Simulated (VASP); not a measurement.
Computed with LDA (Ceperley-Alder, Perdew-Zunger), VASP's LDA PAW potentials (set 64) (plane waves; VASP 6.6.1).

The input files of a VASP run:

### INCAR
```
! general
SYSTEM  = Sb
PREC    = Accurate
ENCUT   = 500
LREAL   = .False.
LASPH   = .True.

! electronic loop
EDIFF   = 1E-6
NELM    = 100
ALGO    = Normal
LMAXMIX = 4

! smearing
ISMEAR  = 1
SIGMA   = 0.1

! ions
IBRION  = 2
NSW     = 40
ISIF    = 3
EDIFFG  = -0.02
PSTRESS = 450

! output
LWAVE   = .False.
LCHARG  = .False.
```

**POSCAR**
```
Sb
1.0
  3.4945887686  -1.8849013492   0.0106541412
  3.4945887686   1.8849013492   0.0106541412
  2.4678286155   0.0000000000   3.1102654990
Sb
2
direct
  0.2500532630   0.2500532630   0.2500532782
  0.7499467370   0.7499467370   0.7499467218
```

KPOINTS:
```
Automatic mesh
0
gamma
 12 12 12
0 0 0
```

POTCAR, in this order: Sb (LDA.64 set). Program: vasp_std.

The resulting files:

File OUTCAR:
```
 ion  position               nearest neighbor table
   1  0.250  0.250  0.250-   2 2.74   2 2.74   2 2.74   2 2.74   2 2.74   2 2.74
   2  0.750  0.750  0.750-   1 2.74   1 2.74   1 2.74   1 2.74   1 2.74   1 2.74
  LATTYP: Found a base centered monoclinic cell.
 ALAT       =     6.5304906344
 B/A-ratio  =     0.5772617877
 C/A-ratio  =     0.6079759944
 COS(beta)  =    -0.5481794449
 Subroutine PRICEL returns:
 Original cell was already a primitive cell.
 Subroutine GETGRP returns: Found  4 space group operations
The static configuration has the point symmetry C_2h.
The dynamic configuration has the point symmetry C_2h.
 Subroutine INISYM returns: Found  4 space group operations
 Subroutine IBZKPT returns following result:
 Found    476 irreducible k-points:

 Following reciprocal coordinates:
            Coordinates               Weight
  0.000000  0.000000  0.000000      1.000000
  0.083333  0.000000  0.000000      4.000000
  0.166667  0.000000  0.000000      4.000000
  0.250000  0.000000  0.000000      4.000000
  0.333333  0.000000  0.000000      4.000000
  0.416667  0.000000  0.000000      4.000000
  0.500000  0.000000  0.000000      2.000000
  0.083333  0.083333  0.000000      2.000000
  0.166667  0.083333 -0.000000      4.000000
  0.250000  0.083333  0.000000      4.000000
  0.333333  0.083333  0.000000      4.000000
  0.416667  0.083333  0.000000      4.000000
  0.500000  0.083333 -0.000000      4.000000
 -0.416667  0.083333  0.000000      4.000000
 -0.333333  0.083333 -0.000000      4.000000
 -0.250000  0.083333 -0.000000      4.000000
 -0.166667  0.083333 -0.000000      4.000000
 -0.083333  0.083333  0.000000      2.000000
  0.166667  0.166667  0.000000      2.000000
  0.250000  0.166667  0.000000      4.000000
  0.333333  0.166667  0.000000      4.000000
...
```

File OSZICAR:
```
       N       E                     dE             d eps       ncg     rms          rms(c)
DAV:   1     0.449623670778E+02    0.44962E+02   -0.37735E+03  8568   0.884E+02
DAV:   2    -0.632752749192E+01   -0.51290E+02   -0.50314E+02 11764   0.142E+02
DAV:   3    -0.804177424290E+01   -0.17142E+01   -0.16913E+01 10821   0.308E+01
DAV:   4    -0.805589265343E+01   -0.14118E-01   -0.14071E-01 11277   0.307E+00
DAV:   5    -0.805598473624E+01   -0.92083E-04   -0.92066E-04 11117   0.225E-01    0.560E+00
DAV:   6    -0.799630556756E+01    0.59679E-01   -0.16757E-02  9281   0.854E-01    0.349E+00
DAV:   7    -0.796772276817E+01    0.28583E-01   -0.32409E-02  9020   0.120E+00    0.101E-01
DAV:   8    -0.796729533286E+01    0.42744E-03   -0.14127E-03  9316   0.280E-01    0.247E-02
DAV:   9    -0.796729719754E+01   -0.18647E-05   -0.19619E-05 12346   0.402E-02    0.111E-02
DAV:  10    -0.796729751523E+01   -0.31769E-06   -0.39344E-07  6368   0.550E-03
   1 F= 0.35132408E+01 E0= 0.35132383E+01  d E =0.351324E+01
       N       E                     dE             d eps       ncg     rms          rms(c)
DAV:   1    -0.793194932503E+01    0.35348E-01   -0.22079E-02 10176   0.867E-01    0.814E-02
DAV:   2    -0.793189172275E+01    0.57602E-04   -0.50778E-04  8956   0.186E-01    0.436E-02
DAV:   3    -0.793183346771E+01    0.58255E-04   -0.10615E-04 10333   0.625E-02    0.124E-02
DAV:   4    -0.793183334215E+01    0.12556E-06   -0.17596E-06  9228   0.121E-02
   2 F= 0.35123529E+01 E0= 0.35123275E+01  d E =-.887916E-03
       N       E                     dE             d eps       ncg     rms          rms(c)
DAV:   1    -0.791292142150E+01    0.18912E-01   -0.60048E-03 10177   0.453E-01    0.436E-02
DAV:   2    -0.791290381561E+01    0.17606E-04   -0.13926E-04  8945   0.972E-02    0.234E-02
DAV:   3    -0.791288699706E+01    0.16819E-04   -0.31248E-05 10295   0.339E-02    0.668E-03
DAV:   4    -0.791288696486E+01    0.32198E-07   -0.48367E-07  5635   0.659E-03
   3 F= 0.35122439E+01 E0= 0.35121865E+01  d E =-.996916E-03
       N       E                     dE             d eps       ncg     rms          rms(c)
DAV:   1    -0.791862154754E+01   -0.57346E-02   -0.16902E-03 10185   0.242E-01    0.179E-02
DAV:   2    -0.791862425254E+01   -0.27050E-05   -0.40074E-05  8975   0.512E-02    0.104E-02
DAV:   3    -0.791862341179E+01    0.84075E-06   -0.69092E-07  8561   0.704E-03
   4 F= 0.35119572E+01 E0= 0.35118830E+01  d E =-.286638E-03
       N       E                     dE             d eps       ncg     rms          rms(c)
DAV:   1    -0.793513948410E+01   -0.16515E-01   -0.15104E-02 10238   0.722E-01    0.544E-02
DAV:   2    -0.793516325792E+01   -0.23774E-04   -0.36077E-04  8957   0.153E-01    0.317E-02
DAV:   3    -0.793515539718E+01    0.78607E-05   -0.67406E-06 11182   0.215E-02    0.508E-03
DAV:   4    -0.793515517250E+01    0.22468E-06   -0.27174E-07  5329   0.412E-03
   5 F= 0.35116029E+01 E0= 0.35115104E+01  d E =-.640982E-03
       N       E                     dE             d eps       ncg     rms          rms(c)
DAV:   1    -0.793441070275E+01    0.74469E-03   -0.32049E-05 10167   0.332E-02    0.287E-03
DAV:   2    -0.793441075030E+01   -0.47550E-07   -0.76720E-07  7676   0.710E-03
   6 F= 0.35116020E+01 E0= 0.35115100E+01  d E =-.641873E-03
       N       E                     dE             d eps       ncg     rms          rms(c)
DAV:   1    -0.794052668634E+01   -0.61160E-02   -0.31981E-04 10360   0.107E-01    0.125E-02
DAV:   2    -0.794052433857E+01    0.23478E-05   -0.86711E-06  9148   0.245E-02    0.676E-03
DAV:   3    -0.794052272668E+01    0.16119E-05   -0.31184E-06  9212   0.106E-02    0.185E-03
DAV:   4    -0.794052272485E+01    0.18360E-08   -0.59882E-08  4448   0.230E-03
   7 F= 0.35115544E+01 E0= 0.35114616E+01  d E =-.475695E-04
       N       E                     dE             d eps       ncg     rms          rms(c)
DAV:   1    -0.794945248165E+01   -0.89298E-02   -0.68595E-04 10326   0.157E-01    0.183E-02
DAV:   2    -0.794944739802E+01    0.50836E-05   -0.18572E-05  9211   0.358E-02    0.985E-03
DAV:   3    -0.794944391410E+01    0.34839E-05   -0.67354E-06 10296   0.156E-02    0.278E-03
DAV:   4    -0.794944390628E+01    0.78146E-08   -0.12329E-07  4505   0.327E-03
   8 F= 0.35115290E+01 E0= 0.35114357E+01  d E =-.729853E-04
```

**OUTCAR**
```
------------------------ aborting loop because EDIFF is reached ----------------------------------------
  FORCE on cell =-STRESS in cart. coord.  units (eV):
  Direction    XX          YY          ZZ          XY          YZ          ZX
  --------------------------------------------------------------------------------------
  Total       11.4622252     11.4543516     11.4570715      0.0000000      0.0000000     -0.0017750
  in kB      450.0491689    449.7400221    449.8468173      0.0000000      0.0000000     -0.0696946
  external PRESSURE =      -0.1213306 kB  Pullay stress =     450.0000000 kB
  volume of cell :       40.81
      direct lattice vectors                 reciprocal lattice vectors
     3.524238599 -1.873971401  0.027599828     0.142775143 -0.266813037 -0.114988813
     3.524238599  1.873971401  0.027599828     0.142775143  0.266813037 -0.114988813
     2.503872357  0.000000000  3.108917522    -0.002535011  0.000000000  0.323697022
 POSITION                                       TOTAL-FORCE (eV/Angst)
 -----------------------------------------------------------------------------------
      2.38768      0.00000      0.79089         0.008212      0.000000      0.002737
      7.16467      0.00000      2.37322        -0.008212      0.000000     -0.002737
 -----------------------------------------------------------------------------------
    total drift:                               -0.000000     -0.000000     -0.000000
  FREE ENERGIE OF THE ION-ELECTRON SYSTEM (eV)
  ---------------------------------------------------
  free  energy   TOTEN  =        -7.9494439063 eV

  energy  without entropy=       -7.9497238289  energy(sigma->0) =       -7.94953721
  enthalpy is  TOTEN    =         3.5115289957 eV   P V=       11.4609729020

 reached required accuracy - stopping structural energy minimisation
```
(Selected blocks of OUTCAR.)

### CONTCAR
```
Sb
   1.00000000000000
     3.5242385994180427   -1.8739714012773911    0.0275998276129997
     3.5242385994180427    1.8739714012773911    0.0275998276129997
     2.5038723568753958    0.0000000000000000    3.1089175216076792
  Sb
     2
Direct
     0.2499574762361489    0.2499574762361489    0.2499568974247968
     0.7500425237638511    0.7500425237638511    0.7500431025752033
```

This run relaxes Sb, in a cell derived from the A7 structure, under an external pressure of 45 GPa. The A7 pairing of layers is already gone: the atoms sit at 0.25 and 0.75 within the forces' tolerance, each with six equal neighbours, in a simple rhombohedral lattice. Real antimony is body-centred cubic at this pressure, so this is a hypothetical phase. Symmetry was kept, so distortions that lower it aren't found.
